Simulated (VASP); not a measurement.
# HfZn (F-43m) in VASP: single point with r2SCAN

Aim: the single point of HfZn with r2SCAN.

Program: VASP 6.6.1. These are calculated values, not measurements. Logs are shortened: lines on timing, memory, paths and dates and some standing lists are left out, and cuts for length are marked.

## (1) The cell of the first run

The structure is cubic, space group F-43m (No. 216). The conventional cell has a = 5.939 Å, b = 5.939 Å, c = 5.939 Å, α = 90.00°, β = 90.00°, γ = 90.00°. Within 3.4 Å of Hf (site symmetry -43m) lie 4 Zn at 2.57 Å. Within 3.4 Å of Zn (site symmetry -43m) lie 4 Hf at 2.57 Å.

## (2) Single point, r2SCAN

Contents of POSCAR:

```
HfZn
1.0
    0.0000000000      2.9696884560      2.9696884560
    2.9696884560      0.0000000000      2.9696884560
    2.9696884560      2.9696884560      0.0000000000
Hf Zn
1 1
Direct
    0.0000000000      0.0000000000      0.0000000000
    0.2500000000      0.2500000000      0.2500000000
```

Contents of INCAR.step1:

```
SYSTEM = HfZn
PREC = Accurate ; ENCUT = 520
ISMEAR = 0 ; SIGMA = 0.1
LREAL = .FALSE. ; LASPH = .TRUE.
NELM = 60 ; NBANDS = 18
GGA = PE ; ALGO = Normal
EDIFF = 1E-4 ; LWAVE = .TRUE.
LCHARG = .FALSE.
```

Contents of INCAR.step2:

```
SYSTEM = HfZn
PREC = Accurate ; ENCUT = 520
EDIFF = 1E-6 ; ISMEAR = 0
SIGMA = 0.1 ; LREAL = .FALSE.
LASPH = .TRUE. ; NELM = 60
ALGO = Normal ; ISIF = 2
LWAVE = .FALSE. ; LCHARG = .TRUE.
METAGGA = R2SCAN ; LMIXTAU = .TRUE.
LELF = .TRUE. ; LVHAR = .TRUE.
NBANDS = 18 ; ISTART = 1
```

Contents of KPOINTS:

```
regular mesh
0
G
  16 16 16
  0 0 0
```

Potentials or basis: VASP PAW PBE potentials, release 64 (Hf_pv, Zn).

Started as:

```bash
$ cat potpaw_PBE.64/Hf_pv/POTCAR potpaw_PBE.64/Zn/POTCAR > POTCAR
$ cp INCAR.step1 INCAR
$ mpirun -np 1 vasp_std > vasp.out
$ cp INCAR.step2 INCAR
$ mpirun -np 1 vasp_std > vasp.out
```

OUTCAR:

```text
SYSTEM = HfZn
   PREC = Accurate
   ENCUT = 520
   EDIFF = 1E-6
   ISMEAR = 0
   LREAL = .FALSE.
   LASPH = .TRUE.
   NELM = 60
   ISIF = 2
   METAGGA = R2SCAN
   ISTART = 1

 ion  position               nearest neighbor table
   1  0.000  0.000  0.000-   2 2.57   2 2.57   2 2.57   2 2.57
   2  0.250  0.250  0.250-   1 2.57   1 2.57   1 2.57   1 2.57

  LATTYP: Found a face centered cubic cell.
 ALAT       =     5.9393769120

  Lattice vectors:

 A1 = (   0.0000000000,   2.9696884560,   2.9696884560)
 A2 = (   2.9696884560,   0.0000000000,   2.9696884560)
 A3 = (   2.9696884560,   2.9696884560,   0.0000000000)

Analysis of symmetry for initial positions (statically):
=====================================================================
 Subroutine PRICEL returns:
 Original cell was already a primitive cell.

 Routine SETGRP: Setting up the symmetry group for a
 face centered cubic supercell.

 Subroutine GETGRP returns: Found 24 space group operations
 (whereof 24 operations were pure point group operations)
 out of a pool of 48 trial point group operations.

The static configuration has the point symmetry T_d .

Analysis of symmetry for dynamics (positions and initial velocities):
=====================================================================
 Subroutine PRICEL returns:
 Original cell was already a primitive cell.

 Routine SETGRP: Setting up the symmetry group for a
 face centered cubic supercell.

 Subroutine GETGRP returns: Found 24 space group operations
 (whereof 24 operations were pure point group operations)
 out of a pool of 48 trial point group operations.

The dynamic configuration has the point symmetry T_d .

 Subroutine INISYM returns: Found 24 space group operations
 (whereof 24 operations are pure point group operations),
 and found     1 'primitive' translations

----------------------------------------------------------------------------------------

                                     Primitive cell

  volume of cell :      52.3797

  direct lattice vectors                    reciprocal lattice vectors
     0.000000000  2.969688456  2.969688456    -0.168367830  0.168367830  0.168367830
     2.969688456  0.000000000  2.969688456     0.168367830 -0.168367830  0.168367830
     2.969688456  2.969688456  0.000000000     0.168367830  0.168367830 -0.168367830

  length of vectors
     4.199773690  4.199773690  4.199773690     0.291621635  0.291621635  0.291621635

  position of ions in fractional coordinates (direct lattice)
     0.000000000  0.000000000  0.000000000
     0.250000000  0.250000000  0.250000000

  ion indices of the primitive-cell ions
   primitive index   ion index
                 1           1
                 2           2

----------------------------------------------------------------------------------------

 KPOINTS: regular mesh

Automatic generation of k-mesh.
 Grid dimensions read from file:
 generate k-points for:   16   16   16

 Generating k-lattice:

  Cartesian coordinates                     Fractional coordinates (reciprocal lattice)
    -0.010522989  0.010522989  0.010522989     0.062500000  0.000000000  0.000000000
     0.010522989 -0.010522989  0.010522989     0.000000000  0.062500000  0.000000000
     0.010522989  0.010522989 -0.010522989     0.000000000  0.000000000  0.062500000

  Length of vectors
     0.018226352  0.018226352  0.018226352

  Shift w.r.t. Gamma in fractional coordinates (k-lattice)
     0.000000000  0.000000000  0.000000000

 Subroutine IBZKPT returns following result:
 ===========================================

 Found    145 irreducible k-points:

 Following reciprocal coordinates:
            Coordinates               Weight
  0.000000  0.000000  0.000000      1.000000
  0.062500  0.000000  0.000000      8.000000
  0.125000  0.000000  0.000000      8.000000
  0.187500  0.000000  0.000000      8.000000
  0.250000  0.000000  0.000000      8.000000
  0.312500  0.000000  0.000000      8.000000
[... 16 lines left out ...]
 -0.125000  0.062500  0.000000     24.000000
 -0.062500  0.062500  0.000000     12.000000
 [... further k-points ...]
   k-points           NKPTS =    145   k-points in BZ     NKDIM =    145   number of bands    NBANDS=     18
   number of dos      NEDOS =    301   number of ions     NIONS =      2
   total plane-waves  NPLWV =  32768
   dimension x,y,z NGX =    32 NGY =   32 NGZ =   32
   dimension x,y,z NGXF=    64 NGYF=   64 NGZF=   64
   ions per type =               1   1
   NGX,Y,Z   is equivalent  to a cutoff of  12.67, 12.67, 12.67 a.u.
   NGXF,Y,Z  is equivalent  to a cutoff of  25.33, 25.33, 25.33 a.u.
 SYSTEM =  HfZn
   PREC   = accura    normal or accurate (medium, high low for compatibility)
   ISTART =      1    job   : 0-new  1-cont  2-samecut
   ICHARG =      0    charge: 1-file 2-atom 10-const
   ISPIN  =      1    spin polarized calculation?
   LNONCOLLINEAR =      F non collinear calculations
   LSORBIT =      F    spin-orbit coupling
   LASPH  =      T    aspherical Exc in radial PAW
   ENCUT  =  520.0 eV  38.22 Ry    6.18 a.u.   7.81  7.81  7.81*2*pi/ulx,y,z
   NELM   =     60;   NELMIN=  2; NELMDL=  0     # of ELM steps
   EDIFF  = 0.1E-05   stopping-criterion for ELM
   LREAL  =      F    real-space projection
   EDIFFG = 0.1E-04   stopping-criterion for IOM
   NSW    =      0    number of steps for IOM
   IBRION =     -1    ionic relax: 0-MD 1-quasi-New 2-CG
   NFREE  =      0    steps in history (QN), initial steepest desc. (CG)
   ISIF   =      2    stress and relaxation
   ISYM   =      2    0-nonsym 1-usesym 2-fastsym
   POTIM  = 0.5000    time-step for ionic-motion
   TEBEG  =    0.0;   TEEND  =   0.0 temperature during run
   PSTRESS=    0.0 pullay stress
   NELECT =      22.0000    total number of electrons
   NUPDOWN=      -1.0000    fix difference up-down
   EMIN   =  10.00;   EMAX   =-10.00  energy-range for DOS
   EFERMI =   0.00;   METHOD = LEGACY
   ISMEAR =     0;   SIGMA  =   0.10  broadening in eV -4-tet -1-fermi 0-gaus
   EFERMI_NEDOS =   21; number of points for ismear=-14 and -15
   IALGO  =     38    algorithm
   IMIX   =      4    mixing-type and parameters
     AMIX     =   0.40;   BMIX     =  1.00
     AMIX_MAG =   1.60;   BMIX_MAG =  1.00
  volume/ion in A,a.u.               =      26.19       176.74
  Fermi-wavevector in a.u.,A,eV,Ry     =   1.226012  2.316827 20.451002  1.503106
  Thomas-Fermi vector in A             =   2.361029
   LORBIT       =      0    0 simple, 1 ext, 2 COOP (PROOUT), +10 PAW based schemes
   METAGGA = R2SCAN    functional components
   LHFCALC =     F    Hartree Fock is set to
   AEXX    =    0.0000 exact exchange contribution
   IVDW    =     0    specifies the selected vdW correction
   LEPSILON=     F    determine dielectric tensor
   LRPA    =     F    only Hartree local field effects (RPA)
 non-spin polarized calculation
 Gauss-broadening in eV      SIGMA  =   0.10
  energy-cutoff  :      520.00
  volume of cell :       52.38
 maximum number of plane-waves:      1426
   NGX = 15   NGY = 15   NGZ = 15

 number of electron      21.9999984 magnetization

 Free energy of the ion-electron system (eV)
  ---------------------------------------------------
  ext. energy  EPLUGINS =         0.00000000
  ---------------------------------------------------
  free energy    TOTEN  =       -51.37532294 eV

  energy without entropy =      -51.36061249  energy(sigma->0) =      -51.36796772

 E-fermi :   1.6983     XC(G=0): -10.3105

 val. band max:        1.6979762899   @ k =  -0.1250   0.1875   0.0625
 cond. band min:       1.7019187203   @ k =  -0.3125   0.0625   0.0000
 fundamental gap:      0.0039424304
 Fermi energy:         1.6983446292

 k-point     1 :       0.0000    0.0000    0.0000
  band No.  band energies     occupation
      1     -30.8723      2.00000
      2     -30.8723      2.00000
      3     -30.8723      2.00000
      4      -6.1021      2.00000
      5      -6.1021      2.00000
      6      -6.1021      2.00000
[... 10 lines left out ...]
     17      10.9118      0.00000
     18      10.9118      0.00000

 k-point     2 :       0.0625    0.0000    0.0000
  band No.  band energies     occupation
      1     -30.8738      2.00000
      2     -30.8725      2.00000
      3     -30.8725      2.00000
      4      -6.1135      2.00000
      5      -6.1135      2.00000
      6      -6.1063      2.00000
[... 10 lines left out ...]
     17      10.9464      0.00000
     18      10.9464      0.00000

 k-point     3 :       0.1250    0.0000    0.0000
  band No.  band energies     occupation
      1     -30.8782      2.00000
      2     -30.8731      2.00000
      3     -30.8731      2.00000
      4      -6.1239      2.00000
      5      -6.1239      2.00000
      6      -6.1172      2.00000
[... 10 lines left out ...]
     17      10.9420      0.00000
     18      10.9421      0.00000

 k-point     4 :       0.1875    0.0000    0.0000
  band No.  band energies     occupation
      1     -30.8847      2.00000
      2     -30.8741      2.00000
      3     -30.8741      2.00000
      4      -6.1316      2.00000
      5      -6.1306      2.00000
      6      -6.1306      2.00000
[... 375 lines left out ...]
      4      -6.1433      2.00000
      5      -6.1392      2.00000
      6      -6.1191      2.00000
[... 10 lines left out ...]
     17      10.0059      0.00000
     18      10.9727      0.00000

 k-point    23 :      -0.1250    0.0625    0.0000
  band No.  band energies     occupation
      1     -30.8808      2.00000
      2     -30.8745      2.00000
      3     -30.8732      2.00000
      4      -6.1371      2.00000
      5      -6.1292      2.00000
      6      -6.1103      2.00000
[... 10 lines left out ...]
     17      10.1663      0.00000
     18      11.4779      0.00000

 k-point    24 :      -0.0625    0.0625    0.0000
  band No.  band energies     occupation
      1     -30.8760      2.00000
      2     -30.8734      2.00000
      3     -30.8726      2.00000
      4      -6.1267      2.00000
      5      -6.1196      2.00000
      6      -6.1032      2.00000
[... 10 lines left out ...]
     17      10.4608      0.00000
     18      11.2763      0.00000

 [... further k-points ...]

------------------------ aborting loop because EDIFF is reached ----------------------------------------

  FORCE on cell =-STRESS in cart. coord.  units (eV):
  Direction    XX          YY          ZZ          XY          YZ          ZX
  --------------------------------------------------------------------------------------
  -------------------------------------------------------------------------------------
  Total       -0.0875412     -0.0875412     -0.0875412      0.0000000      0.0000000      0.0000000
  in kB       -2.6776902     -2.6776902     -2.6776902      0.0000000      0.0000000      0.0000000
  external PRESSURE =      -2.6776902 kB  Pullay stress =       0.0000000 kB

 VOLUME and BASIS-vectors are now :
 -----------------------------------------------------------------------------
  energy-cutoff  :      520.00
  volume of cell :       52.38
      direct lattice vectors                 reciprocal lattice vectors
     0.000000000  2.969688456  2.969688456    -0.168367830  0.168367830  0.168367830
     2.969688456  0.000000000  2.969688456     0.168367830 -0.168367830  0.168367830
     2.969688456  2.969688456  0.000000000     0.168367830  0.168367830 -0.168367830

 POSITION                                       TOTAL-FORCE (eV/Angst)
 -----------------------------------------------------------------------------------
      0.00000      0.00000      0.00000         0.000000     -0.000000      0.000000
      1.48484      1.48484      1.48484        -0.000000      0.000000     -0.000000
 -----------------------------------------------------------------------------------
    total drift:                               -0.000022     -0.000022     -0.000022

  FREE ENERGIE OF THE ION-ELECTRON SYSTEM (eV)
  ---------------------------------------------------
  free  energy   TOTEN  =       -51.3753229391 eV

  energy  without entropy=      -51.3606124917  energy(sigma->0) =      -51.36796772
```

Run time: 3.8 min. Hardware: 1 thread of Intel Xeon Platinum 8488C (Sapphire Rapids), shared host; peak memory 0.29 GiB.

Results:

| Item | Value |
| --- | --- |
| Free energy | -51.3753 eV |
| Pressure | -0.3 GPa |
| Band gap on the k mesh | zero (bands 11 and 12 overlap by 0.95 eV) |

Caveat: the PAW data sets were made with another functional, which shifts forces and pressure a little; spin-orbit coupling is left out, which moves the levels of the heavy elements.
